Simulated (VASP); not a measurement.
# Si8HW4C12 in VASP: relaxation of the atoms with PBE

Aim: the relaxation of the atoms of Si8HW4C12 with PBE.

All numbers are computed with VASP 6.6.1; they aren't measurements. Logs are shortened: lines on timing, memory, paths and dates and some standing lists are left out, and cuts for length are marked.

**1. The slab as given**

The cell holds a slab with vacuum, 25 atoms: a = 3.081 Å, b = 3.081 Å, c = 43.269 Å, α = 90.00°, β = 90.00°, γ = 120.00°.

The cell was built by a generator and needn't be a form met in nature.

**2. Relaxation of the atoms, PBE**

Contents of INCAR:

```
SYSTEM = Si8HW4C12
ALGO = Fast
DIPOL = 0.5 0.5 0.485
EDIFF = 1E-6
EDIFFG = -0.02
ENCUT = 520
GGA = PE
IBRION = 2
IDIPOL = 3
ISIF = 2
ISMEAR = 1
KPAR = 4
LASPH = .TRUE.
LCHARG = .FALSE.
LDIPOL = .TRUE.
LREAL = .FALSE.
LWAVE = .FALSE.
NELM = 60
NSW = 60
PREC = Accurate
SIGMA = 0.1
```

Contents of KPOINTS:

```
k-points
0
G
  16 16 1
  0 0 0
```

Contents of POSCAR:

```
Si8HW4C12
1.0
    3.0810000000      0.0000000000      0.0000000000
   -1.5405000000      2.6682242691      0.0000000000
    0.0000000000      0.0000000000     43.2690625000
H C Si W
1 12 8 4
Direct
    0.0000000000      0.0000000000      0.1386672059
    0.0000000000      0.0000000000      0.1640895270
    0.3333333333      0.6666666667      0.2223586425
    0.0000000000      0.0000000000      0.2806277580
    0.6666666667      0.3333333333      0.3388968735
    0.0000000000      0.0000000000      0.3971659890
    0.3333333333      0.6666666667      0.4554351045
    0.0000000000      0.0000000000      0.5137042200
    0.6666666667      0.3333333333      0.5719733355
    0.0000000000      0.0000000000      0.6316074563
    0.0000000000      0.0000000000      0.6972432671
    0.0000000000      0.0000000000      0.7628790779
    0.0000000000      0.0000000000      0.8285148887
    0.3333333333      0.6666666667      0.1786568059
    0.0000000000      0.0000000000      0.2369259214
    0.6666666667      0.3333333333      0.2951950369
    0.0000000000      0.0000000000      0.3534641524
    0.3333333333      0.6666666667      0.4117332679
    0.0000000000      0.0000000000      0.4700023833
    0.6666666667      0.3333333333      0.5282714988
    0.0000000000      0.0000000000      0.5865406143
    0.3333333333      0.6666666667      0.6644253617
    0.3333333333      0.6666666667      0.7300611725
    0.3333333333      0.6666666667      0.7956969833
    0.3333333333      0.6666666667      0.8613327941
```

Potentials or basis: VASP PAW PBE potentials, release 64 (H, C, Si, W_sv).

On the command line:

```bash
$ cat potpaw_PBE.64/H/POTCAR potpaw_PBE.64/C/POTCAR potpaw_PBE.64/Si/POTCAR potpaw_PBE.64/W_sv/POTCAR > POTCAR
$ mpirun -np 4 vasp_std > vasp.out
```

OUTCAR:

```text
SYSTEM = Si8HW4C12
   EDIFF = 1E-6
   EDIFFG = -0.02
   ENCUT = 520
   GGA = PE
   IBRION = 2
   ISIF = 2
   ISMEAR = 1
   LASPH = .TRUE.
   LREAL = .FALSE.
   NELM = 60
   NSW = 60
   PREC = Accurate

 ion  position               nearest neighbor table
   1  0.000  0.000  0.139-   2 1.10
   2  0.000  0.000  0.164-   1 1.10  14 1.89  14 1.89  14 1.89
   3  0.333  0.667  0.222-  15 1.89  15 1.89  15 1.89  14 1.89
   4  0.000  0.000  0.281-  16 1.89  16 1.89  16 1.89  15 1.89
   5  0.667  0.333  0.339-  17 1.89  17 1.89  17 1.89  16 1.89
   6  0.000  0.000  0.397-  18 1.89  18 1.89  18 1.89  17 1.89
   7  0.333  0.667  0.455-  19 1.89  19 1.89  19 1.89  18 1.89
   8  0.000  0.000  0.514-  20 1.89  20 1.89  20 1.89  19 1.89
   9  0.667  0.333  0.572-  21 1.89  21 1.89  21 1.89  20 1.89
  10  0.000  0.000  0.632-  21 1.95  22 2.28  22 2.28  22 2.28
  11  0.000  0.000  0.697-  22 2.28  23 2.28  22 2.28  23 2.28  22 2.28  23 2.28
  12  0.000  0.000  0.763-  24 2.28  23 2.28  24 2.28  23 2.28  24 2.28  23 2.28
  13  0.000  0.000  0.829-  24 2.28  25 2.28  24 2.28  25 2.28  24 2.28  25 2.28
  14  0.333  0.667  0.179-   2 1.89   2 1.89   2 1.89   3 1.89  15 3.09  15 3.09  15 3.09
  15  0.000  0.000  0.237-   3 1.89   3 1.89   3 1.89   4 1.89  16 3.09  14 3.09  16 3.09  14 3.09
                            16 3.09  14 3.09
  16  0.667  0.333  0.295-   4 1.89   4 1.89   4 1.89   5 1.89  15 3.09  17 3.09  15 3.09  17 3.09
                            15 3.09  17 3.09
[... 12 lines left out ...]
  24  0.333  0.667  0.796-  12 2.28  13 2.28  12 2.28  13 2.28  12 2.28  13 2.28  23 2.84  25 2.84

  25  0.333  0.667  0.861-  13 2.28  13 2.28  13 2.28  24 2.84

  LATTYP: Found a hexagonal cell.
 ALAT       =     3.0810000000
 C/A-ratio  =    14.0438372282

  Lattice vectors:

 A1 = (   3.0810000000,   0.0000000000,   0.0000000000)
 A2 = (  -1.5405000000,   2.6682242691,   0.0000000000)
 A3 = (   0.0000000000,   0.0000000000,  43.2690625000)

Analysis of symmetry for initial positions (statically):
=====================================================================
 Subroutine PRICEL returns:
 Original cell was already a primitive cell.

 Routine SETGRP: Setting up the symmetry group for a
 hexagonal supercell.

 Subroutine GETGRP returns: Found  6 space group operations
 (whereof  6 operations were pure point group operations)
 out of a pool of 24 trial point group operations.

The static configuration has the point symmetry C_3v.

Analysis of symmetry for dynamics (positions and initial velocities):
=====================================================================
[... 205 lines left out ...]
  ---------------------------------------------------
  free energy    TOTEN  =      -209.00314008 eV

  energy without entropy =     -209.00391651  energy(sigma->0) =     -209.00339889

------------------------ aborting loop because EDIFF is reached ----------------------------------------

  FORCE on cell =-STRESS in cart. coord.  units (eV):
  Direction    XX          YY          ZZ          XY          YZ          ZX
  --------------------------------------------------------------------------------------
  -------------------------------------------------------------------------------------
  Total      -19.9758048    -19.9758048    -12.1743938     -0.0000000      0.0000000      0.0000000
  in kB      -89.9753107    -89.9753107    -54.8360817     -0.0000000      0.0000000      0.0000000
  external PRESSURE =     -78.2622344 kB  Pullay stress =       0.0000000 kB
[... 40 lines left out ...]
  FREE ENERGIE OF THE ION-ELECTRON SYSTEM (eV)
  ---------------------------------------------------
  free  energy   TOTEN  =      -209.0031400821 eV

  energy  without entropy=     -209.0039165054  energy(sigma->0) =     -209.00339889

 dipolmoment           0.000000      0.000000     -0.234843 electrons x Angstroem

--------------------------------------- Ionic step        2  -------------------------------------------

 number of electron     137.0000005 magnetization

------------------------ aborting loop because EDIFF is reached ----------------------------------------
[... 107 lines left out ...]
  FREE ENERGIE OF THE ION-ELECTRON SYSTEM (eV)
  ---------------------------------------------------
  free  energy   TOTEN  =      -209.4562007691 eV

  energy  without entropy=     -209.4566945992  energy(sigma->0) =     -209.45636538

[... ionic steps 4 to 43 ...]

--------------------------------------- Ionic step       44  -------------------------------------------

 number of electron     137.0000008 magnetization

------------------------ aborting loop because EDIFF is reached ----------------------------------------
[... 113 lines left out ...]
--------------------------------------- Ionic step       46  -------------------------------------------

 number of electron     137.0000008 magnetization

 dipolmoment           0.000000      0.000000      0.086099 electrons x Angstroem

 Free energy of the ion-electron system (eV)
  ---------------------------------------------------
  ext. energy  EPLUGINS =         0.00000000
  ---------------------------------------------------
  free energy    TOTEN  =      -209.76733906 eV

  energy without entropy =     -209.76828535  energy(sigma->0) =     -209.76765449

 E-fermi :   5.5209     XC(G=0):  -9.2588

 val. band max:        5.5172867408   @ k =   0.4375   0.0000   0.0000
 cond. band min:       5.5616525155   @ k =   0.4375   0.1250   0.0000
 fundamental gap:      0.0443657748
 Fermi energy:         5.5208815168

 k-point     1 :       0.0000    0.0000    0.0000
  band No.  band energies     occupation
      1     -68.8413      2.00000
      2     -68.6689      2.00000
      3     -68.6632      2.00000
      4     -68.4755      2.00000
      5     -33.3297      2.00000
      6     -33.0066      2.00000
[... 1981 lines left out ...]
     79       9.4342      0.00000
     80       9.6880      0.00000

 [... further k-points ...]

 [bands above 80 left out]

------------------------ aborting loop because EDIFF is reached ----------------------------------------

 vacuum level on the upper side and lower side of the slab       (xc-potential included)         0.552        -1.189

  FORCE on cell =-STRESS in cart. coord.  units (eV):
  Direction    XX          YY          ZZ          XY          YZ          ZX
  --------------------------------------------------------------------------------------
  -------------------------------------------------------------------------------------
  Total      -16.8463280    -16.8463280     -0.7290360      0.0000000      0.0000000     -0.0000000
  in kB      -75.8794755    -75.8794755     -3.2837344      0.0000000      0.0000000     -0.0000000
  external PRESSURE =     -51.6808952 kB  Pullay stress =       0.0000000 kB
[... 40 lines left out ...]
  FREE ENERGIE OF THE ION-ELECTRON SYSTEM (eV)
  ---------------------------------------------------
  free  energy   TOTEN  =      -209.7673390633 eV

  energy  without entropy=     -209.7682853549  energy(sigma->0) =     -209.76765449

 reached required accuracy - stopping structural energy minimisation

 vacuum level on the upper side and lower side of the slab        10.228         8.461
```

Run time: 2 h. Hardware: 4 MPI ranks of AMD EPYC 9R45 (Zen 5), shared host; peak memory 0.94 GiB.

What came out:

```
Free energy                  : -209.7673 eV
Energy gained by relaxing    : 30.6 meV/atom
Ionic steps                  : 46
Largest force after relaxing : 0.014 eV/Å
Band gap on the k mesh       : none (metal or under the smearing width)
```

Forces in eV/Å, atoms in the order of the input:
```
H    0.000  0.000  0.006
C    0.000  0.000  0.013
C    0.000  0.000  0.005
C    0.000  0.000  0.001
C    0.000  0.000  0.004
C    0.000  0.000  0.002
C    0.000  0.000 -0.014
C    0.000  0.000 -0.001
C    0.000  0.000 -0.003
C    0.000  0.000 -0.006
C    0.000  0.000 -0.005
C    0.000  0.000  0.000
C    0.000  0.000 -0.003
Si   0.000  0.000 -0.007
Si   0.000  0.000  0.001
Si   0.000  0.000  0.004
Si   0.000  0.000  0.012
Si   0.000  0.000 -0.001
Si   0.000  0.000  0.006
Si   0.000  0.000 -0.001
Si   0.000  0.000 -0.006
W    0.000  0.000  0.000
W    0.000  0.000 -0.005
W    0.000  0.000 -0.008
W    0.000  0.000  0.007
```

Step by step:
```csv
step,energy change (eV),largest force (eV/Å),pressure (GPa)
1,0.0000,3.0601,-7.83
3,-0.4531,0.9853,-7.36
5,-0.5183,0.8219,-7.12
7,-0.5758,0.5531,-7.10
9,-0.6520,0.4909,-6.73
11,-0.6862,0.3034,-6.49
13,-0.7115,0.3317,-6.29
15,-0.7240,0.2826,-6.06
17,-0.7313,0.2370,-5.95
19,-0.7365,0.1976,-5.88
21,-0.7423,0.1826,-5.91
23,-0.7464,0.1457,-5.91
25,-0.7495,0.0741,-5.89
27,-0.7508,0.0905,-5.87
29,-0.7527,0.1532,-5.83
31,-0.7549,0.2003,-5.73
33,-0.7580,0.1825,-5.58
35,-0.7608,0.0978,-5.41
37,-0.7613,0.1379,-5.31
39,-0.7631,0.0793,-5.18
41,-0.7638,0.0545,-5.17
43,-0.7640,0.0295,-5.17
45,-0.7641,0.0331,-5.17
46,-0.7642,0.0137,-5.17
```

Final structure:
```
H C Si W
1.0
     3.08100    0.00000    0.00000
    -1.54050    2.66822    0.00000
     0.00000    0.00000   43.26906
H C Si W
1 12 8 4
Direct
  0.00000 0.00000 0.13996
  0.00000 0.00000 0.16553
  0.33333 0.66667 0.22346
  0.00000 0.00000 0.28198
  0.66667 0.33333 0.34074
  0.00000 0.00000 0.39925
  0.33333 0.66667 0.45806
  0.00000 0.00000 0.51655
  0.66667 0.33333 0.57535
  0.00000 0.00000 0.63330
  0.00000 0.00000 0.69417
  0.00000 0.00000 0.75796
  0.00000 0.00000 0.82314
  0.33333 0.66667 0.17953
  0.00000 0.00000 0.23819
  0.66667 0.33333 0.29680
  0.00000 0.00000 0.35542
  0.33333 0.66667 0.41409
  0.00000 0.00000 0.47273
  0.66667 0.33333 0.53139
  0.00000 0.00000 0.59001
  0.33333 0.66667 0.65953
  0.33333 0.66667 0.72485
  0.33333 0.66667 0.78987
  0.33333 0.66667 0.85360
```

Levels at points of the mesh, in eV from the Fermi level:
| k point | band 65 | band 66 | band 67 | band 68 | band 69 | band 70 | band 71 | band 72 | band 73 | band 74 |
| --- | --- | --- | --- | --- | --- | --- | --- | --- | --- | --- |
| (0.00, 0.00, 0.00) | -0.47 | -0.34 | -0.34 | 0.10 | 0.10 | 0.62 | 0.93 | 1.18 | 1.18 | 2.19 |
| (0.50, 0.00, 0.00) | -1.09 | -0.91 | -0.47 | 0.19 | 0.34 | 1.77 | 1.92 | 1.96 | 2.13 | 2.32 |
